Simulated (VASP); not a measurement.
VASP input:

KPOINTS:
```
Automatic mesh
0
Gamma
10 10 10
0 0 0
```

**INCAR**
```
SYSTEM = TaC
PREC = Accurate
ENCUT = 520
EDIFF = 1E-6
NELM = 100
ALGO = Normal
LREAL = .FALSE.
LASPH = .TRUE.
ISMEAR = 1
SIGMA = 0.1
GGA = PE
LMAXMIX = 6
LWAVE = .FALSE.
LCHARG = .FALSE.
ISIF = 2
IBRION = 0
NSW = 3
TEBEG = 300
```

POSCAR:
```
TaC
1
    0.0000000000     2.2746000000     2.2746000000
    2.2746000000     0.0000000000     2.2746000000
    2.2746000000     2.2746000000     0.0000000000
Ta C
1 1
Direct
  0.0000000000   0.0000000000   0.0000000000
  0.5000000000   0.5000000000   0.5000000000
```

POTCAR, in this order: Ta_pv C (PBE.64 set). Program: vasp_std.

Output of the run:

Problem. From input and log, find the fault in this run and mend it.

Solution. The cause: molecular dynamics (IBRION = 0) was asked for without POTIM. VASP stops with an error: Fatal error! IBRION=0, but no entry for POTIM on file INCAR. MUST be specified! ----> I REFUSE TO CONTINUE WITH THIS SICK JOB ... BYE!!! <---- To mend it, set POTIM to the time step in fs (1 to 2 fs suits most solids). The plain static run on this cell (PBE GGA, plane waves, VASP's PBE PAW potentials (set 64)) converges, and its OSZICAR ends with
```
   1 F= -.22163754E+02 E0= -.22163901E+02  d E =0.442339E-03
```

The compound is TaC in the rock salt structure. The cell was not relaxed at this level.
